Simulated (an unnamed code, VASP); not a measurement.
**MgCdSeS (MgSe (8) / CdS (8)) in two plane-wave programs**

One calculation is typed for both programs; each brings its own data sets and cutoff. How far apart do they land? The structure shown is the end of the unnamed-code relaxation below.

Method: plane waves, with VASP 6.6.1 beside it; single point at PBEsol, in the unnamed code.

## 1. The structure

The cell holds 16 atoms: 4 Se, 4 Mg, 4 S and 4 Cd. Its edges and angles: a = 4.243 Å, b = 4.243 Å, c = 26.790 Å, α = 85.5°, β = 94.5°, γ = 120.0°. It derives from  (MgSe/CdS). The structure's axis is c.

As a file:

```cif
data_structure
_symmetry_space_group_name_H-M 'P 1'
_symmetry_Int_Tables_number 1
_cell_length_a 4.2430
_cell_length_b 4.2430
_cell_length_c 26.7903
_cell_angle_alpha 85.458
_cell_angle_beta 94.542
_cell_angle_gamma 120.000
_cell_volume 415.94
loop_
_atom_site_label
_atom_site_type_symbol
_atom_site_fract_x
_atom_site_fract_y
_atom_site_fract_z
_atom_site_occupancy
Se1 Se 0.00015 0.99985 0.00044 1
Se2 Se 0.37576 0.62424 0.12727 1
Se3 Se 0.75158 0.24842 0.25473 1
Se4 Se 0.12740 0.87260 0.38220 1
Mg5 Mg 0.34354 0.65646 0.03062 1
Mg6 Mg 0.71938 0.28062 0.15815 1
Mg7 Mg 0.09521 0.90479 0.28563 1
Mg8 Mg 0.47097 0.52903 0.41291 1
S9 S 0.50154 0.49846 0.50462 1
S10 S 0.87584 0.12416 0.62752 1
S11 S 0.25012 0.74988 0.75036 1
S12 S 0.62441 0.37559 0.87322 1
Cd13 Cd 0.84422 0.15578 0.53265 1
Cd14 Cd 0.21846 0.78154 0.65539 1
Cd15 Cd 0.59275 0.40725 0.77826 1
Cd16 Cd 0.96713 0.03287 0.90140 1
```

## 2. The unnamed code: relaxation, PBEsol

The unnamed code runs on its default PAW (the set named soft_2) files.

This run makes the geometry at which the two programs are then compared.

input.yaml

```yaml
crystal:
  lattice:
    - [4.243, 0.0, 0.0]
    - [-2.1215, 3.6745457883, 0.0]
    - [-2.1215, 1.2248485961, 26.6780630668]
  atoms:
    - { symbol: Se, position: [0.0, 0.0, 0.0] }
    - { symbol: Mg, position: [0.3436175562, 0.6563824438, 0.0308526687] }
    - { symbol: Se, position: [0.3757714289, 0.6242285711, 0.1273142868] }
    - { symbol: Mg, position: [0.7193889852, 0.2806110148, 0.1581669555] }
    - { symbol: Se, position: [0.7515428578, 0.2484571422, 0.2546285735] }
    - { symbol: Mg, position: [0.0951604141, -0.0951604141, 0.2854812422] }
    - { symbol: Se, position: [0.1273142868, -0.1273142868, 0.3819428603] }
    - { symbol: Mg, position: [0.470931843, 0.529068157, 0.412795529] }
    - { symbol: S, position: [0.5017171735, 0.4982828265, 0.5051515205] }
    - { symbol: Cd, position: [0.8442799174, 0.1557200826, 0.5328397523] }
    - { symbol: S, position: [0.8759457446, 0.1240542554, 0.6278372337] }
    - { symbol: Cd, position: [0.2185084885, -0.2185084885, 0.6555254656] }
    - { symbol: S, position: [0.2501743156, -0.2501743156, 0.7505229469] }
    - { symbol: Cd, position: [0.5927370596, 0.4072629404, 0.7782111788] }
    - { symbol: S, position: [0.6244028867, 0.3755971133, 0.8732086602] }
    - { symbol: Cd, position: [0.9669656307, 0.0330343693, 0.900896892] }
kpoints:
  mp_grid: { grid: [8, 8, 2] }
scf:
  occupations: { method: fixed }
  max_iter: 120
hamiltonian:
  xc: pbesol
output:
  eigenvalues: false
  forces: true
relax:
  f_tol: 0.02
  max_steps: 40
```

The run is started by

```
$ dft run input.yaml --threads 4 --pin off --max-ram 10240MiB --backend cpu --events-out ev --progress --plain --runs-dir out
```

Numbers of over 12 decimals in the logs are rounded to 6 here.

Output:

```text
Warning: crystal.symmetry: narrowed to the stabiliser of the k-point mesh — unitary ops 6 → 2; excluded 4 operations that carry a point of the 8×8×2 mesh (shift [0, 0, 0]) off the mesh (the run samples exactly the mesh kpoints.mp_grid names, as under crystal.symmetry.detect: false, and its converged state has the mesh's symmetry, not the crystal's; ε∞, the Born charges and the force constants of a linear response (`dielectric:` by the response, `phonons.method: dfpt`) are averaged over those of the crystal's operations that the state keeps within a tolerance, where `mesh_tensors`, `unaveraged_element` or `gamma_mean_max_change_ev_ang2` stands beside them; [rest of the remark cut]
settings of this run that can trade accuracy for cost: output.eigenvalues: false. Do not mix this run's numbers with those of runs without the same settings; the input reference describes each key
Engine: dft, aarch64-unknown-linux-gnu
Pseudopotentials: kind: paw
Pseudopotential: Se, paw, valence charge 16, recommended cutoff 420 eV (normal), Se.paw
Pseudopotential: Mg, paw, valence charge 10, recommended cutoff 420 eV (normal), Mg.paw
Pseudopotential: S, paw, valence charge 6, recommended cutoff 420 eV (normal), S.paw
Pseudopotential: Cd, paw, valence charge 20, recommended cutoff 420 eV (normal), Cd.paw
Functional definition: PBEsol
  exchange = pbesol_x
  correlation = pbesol_c
Crystal: 16 atoms, lattice volume = 415.940 Å³
Basis set: ecut = 420 eV, 8075 PW (Γ), exchange–correlation on 60×60×360 points (8 copies of the dense FFT grid, shifted against one another)
Bands: 125, of which v1, the nominal top of the filled ones, is band 104 counted from 1 (103 counted from 0)
Symmetry: 2 space group operations
k-points: 42 of 128 (time reversal used)
Non-local potential: Se, projectors of the file, l = 0: 2, l = 1: 2, l = 2: 3, l = 3: 1
Non-local potential: Mg, projectors of the file, l = 0: 3, l = 1: 2, l = 2: 1
Non-local potential: S, projectors of the file, l = 0: 2, l = 1: 2, l = 2: 2
Non-local potential: Cd, projectors of the file, l = 0: 3, l = 1: 2, l = 2: 2, l = 3: 1
PAW form: soft (Blöchl's): semilocal exchange-correlation on the pseudo side does not see the compensation charge
PAW frozen core: Se, regenerated for the run's functional, and the local potential with it (the file was generated under x = pbe(κ = 0.804, μ = 0.219515), c = pbe(β = 0.066725))
PAW frozen core: Mg, regenerated for the run's functional, and the local potential with it (the file was generated under x = pbe(κ = 0.804, μ = 0.219515), c = pbe(β = 0.066725))
PAW frozen core: S, regenerated for the run's functional, and the local potential with it (the file was generated under x = pbe(κ = 0.804, μ = 0.219515), c = pbe(β = 0.066725))
PAW frozen core: Cd, regenerated for the run's functional, and the local potential with it (the file was generated under x = pbe(κ = 0.804, μ = 0.219515), c = pbe(β = 0.066725))
PAW one-centre angular grid: Se, 590 points (default); XC on 64 Gauss nodes
PAW one-centre angular grid: Mg, 110 points (default); XC on 64 Gauss nodes
PAW one-centre angular grid: S, 110 points (default); XC on 64 Gauss nodes
PAW one-centre angular grid: Cd, 590 points (default); XC on 64 Gauss nodes
Initial density: superposition of atomic densities (neutral atoms: chi_scale 0, normalization atom), corrected by the library's trained network
Initial wavefunctions: pseudopotential atomic-orbital guess
Functional: x = pbesol(κ = 0.804, μ = 0.123457), c = pbesol(β = 0.046)
SCF iter   1: F=—  HF=-65635.614288 eV  |F-HF|=—  |Δ(HF+E_count)|=         —  Δρ=4.27e-3  dr2=2.05e-1  ethr=1.77e-3  ⟨swp⟩=5.0  Hψ=15069  notcnv=0  defer=744
preconditioner: auto → Resta (q_TF=auto, 2.431 Å⁻¹)  ε∞=4.0  [insulator: Δε(μ)=1.183 eV  Ē_g=10.681 eV  n_scr=110 (ndim 8)  ℏωp=18.6 eV  f_vac=0.131  ε∞_Penn≈4.0]
SCF iter   2: F=—  HF=-65635.572037 eV  |F-HF|=—  |Δ(HF+E_count)|=   4.23e-2  Δρ=1.56e-3  dr2=2.40e-2  ethr=9.88e-5  ⟨swp⟩=2.1  Hψ=6479  notcnv=0  defer=796
SCF iter   3: F=—  HF=-65635.567107 eV  |F-HF|=—  |Δ(HF+E_count)|=   4.93e-3  Δρ=5.90e-4  dr2=2.35e-3  ethr=1.15e-5  ⟨swp⟩=2.6  Hψ=6656  notcnv=0  defer=798
SCF iter   4: F=—  HF=-65635.566864 eV  |F-HF|=—  |Δ(HF+E_count)|=   2.43e-4  Δρ=1.49e-4  dr2=1.70e-4  ethr=1.13e-6  ⟨swp⟩=2.0  Hψ=8654  notcnv=0  defer=798
SCF iter   5: F=—  HF=-65635.566906 eV  |F-HF|=—  |Δ(HF+E_count)|=   4.22e-5  Δρ=6.16e-5  dr2=2.32e-5  ethr=8.19e-8  ⟨swp⟩=2.0  Hψ=8181  notcnv=0  defer=798
SCF iter   6: F=-65635.566924 eV  HF=-65635.566921 eV  |F-HF|=2.99e-6  |Δ(HF+E_count)|=   1.49e-5  Δρ=2.38e-5  dr2=3.00e-6  ethr=4.81e-9  ⟨swp⟩=4.0  Hψ=17679  notcnv=0
SCF 1 converged in 6 iterations: F = -65635.566924 eV  dr2 = 3.00e-6
  greatest PAW one-centre occupation: 1.000 electrons in one spin orbital (limit 2), on the Cd atom at site 15 (counted from 0), in its partial waves of l = 0
relax step   1: F+E_penalty+E_count = -65635.56692389 eV  Δ(F+E_penalty+E_count) = +0.000e0 eV  max|allowed force component| = 1.140e-1 eV/Å  Δτ_max = 0.0000 Å  (6 SCF iters, dr2 threshold 1.00e-5 eV, accepted)
[...]
relax step   2: F+E_penalty+E_count = -65635.56863864 eV  Δ(F+E_penalty+E_count) = -1.715e-3 eV  max|allowed force component| = 3.000e-2 eV/Å  Δτ_max = 0.0162 Å  (5 SCF iters, dr2 threshold 8.13e-7 eV, accepted)
[...]
relax step   3: F+E_penalty+E_count = -65635.56874583 eV  Δ(F+E_penalty+E_count) = -1.072e-4 eV  max|allowed force component| = 3.929e-3 eV/Å  Δτ_max = 0.0037 Å  (5 SCF iters, accepted)
SCF converged after 5 iterations
Free energy (F): -65635.568746 eV
Harris-Foulkes:  -65635.568746 eV  (|F-HF|=4.50e-9)
Internal energy: -65635.568746 eV  (E = F + TS)
E sigma→0 (E₀):  -65635.568746 eV
Fermi energy:    5.310319 eV
--- Per-component energies (eV) ---
  E_band       = -5178.632071
  E_kinetic    = 3223.625846
  E_local      = -34217.632421  (includes V_loc(G=0)·N_el)
  E_nonlocal   = -1727.938607
  E_hartree    = 15364.633932
  E_xc         = -1613.436532
  E_vxc        = -1773.601475  (∫ρ·V_xc dr)
  E_paw        = -26987.756253  (= ΣΔE_a)
  E_vpaw       = -1412.354993  (= ΣTr[D̂ρ^β])
  E_aug_tail   = -0.002273  (compensation charges beyond the density's cutoff)
  E_ewald      = -19682.947324
  E_core_change = 5.884887  (= ΣΔE_core)
  E_smearing   = -0.000000  (= −TS)
  E_closure    = -0.000000  (closes the sum)
  Σ components = -65635.568746   (vs F -65635.568746, Δ=0.00e0)
--- Forces (eV/Å), atoms counted from 1 ---
  atom   1  Se    -0.00000003     0.00000002    -0.00204798
  atom   2  Mg     0.00000001    -0.00000001     0.00374732
  atom   3  Se     0.00000003    -0.00000002    -0.00292822
  atom   4  Mg    -0.00000011     0.00000007     0.00258535
  atom   5  Se     0.00000003    -0.00000002    -0.00242217
  atom   6  Mg     0.00000003    -0.00000002     0.00297101
  atom   7  Se     0.00000003    -0.00000002    -0.00326340
  atom   8  Mg    -0.00000018     0.00000010     0.00392304
  atom   9  S     -0.00000003     0.00000002    -0.00332927
  atom  10  Cd     0.00000002    -0.00000001     0.00219589
  atom  11  S     -0.00000003     0.00000001    -0.00184344
  atom  12  Cd     0.00000015    -0.00000008     0.00211636
  atom  13  S     -0.00000001     0.00000001    -0.00263851
  atom  14  Cd     0.00000007    -0.00000004     0.00191356
  atom  15  S      0.00000009    -0.00000005    -0.00169718
  atom  16  Cd    -0.00000018     0.00000010     0.00062279
  max |Σ_I F_I| component: 9.49e-5 eV/Å
--- Relaxed structure (3 steps of the walk, 3 accepted, 0 SCFs on fresh bases) ---
  F+E_penalty+E_count = -65635.56874583 eV   max|allowed force component| = 3.929e-3 eV/Å
  atoms:
    - { symbol: Se, position: [0.00014828, -0.00014828, 0.000444779] }
    - { symbol: Mg, position: [0.343539, 0.656461, 0.030617] }
    - { symbol: Se, position: [0.375756, 0.624244, 0.127269] }
    - { symbol: Mg, position: [0.719385, 0.280615, 0.158155] }
    - { symbol: Se, position: [0.751577, 0.248423, 0.254732] }
    - { symbol: Mg, position: [0.095210, -0.095210, 0.285631] }
    - { symbol: Se, position: [0.127399, -0.127399, 0.382198] }
    - { symbol: Mg, position: [0.470969, 0.529031, 0.412907] }
    - { symbol: S, position: [0.501541, 0.498459, 0.504622] }
    - { symbol: Cd, position: [0.844216, 0.155784, 0.532648] }
    - { symbol: S, position: [0.875839, 0.124161, 0.627517] }
    - { symbol: Cd, position: [0.218464, -0.218464, 0.655392] }
    - { symbol: S, position: [0.250121, -0.250121, 0.750363] }
    - { symbol: Cd, position: [0.592752, 0.407248, 0.778257] }
    - { symbol: S, position: [0.624408, 0.375592, 0.873224] }
    - { symbol: Cd, position: [0.967133, 0.032867, 0.901400] }
settings of this run that can trade accuracy for cost: output.eigenvalues: false. Do not mix this run's numbers with those of runs without the same settings; the input reference describes each key
```

Wall time 1.9 min (4 threads of Arm Neoverse V1, shared host); peak memory 2.1 GiB.

(Continued in part 2 of 2.)

[Lines on the potential files, build, host, timing and source positions are cut from VASP's logs without a mark.]

[Logs are printed without paths, hosts, clocks, repeated set-up lines and the standing remarks that a program may print on its own settings, such as how far it seeks lower states.]

[Hosts, paths, dates, database ids (printed as entryN), source tags and the programs' standing remarks are cut or masked in the printed files.]
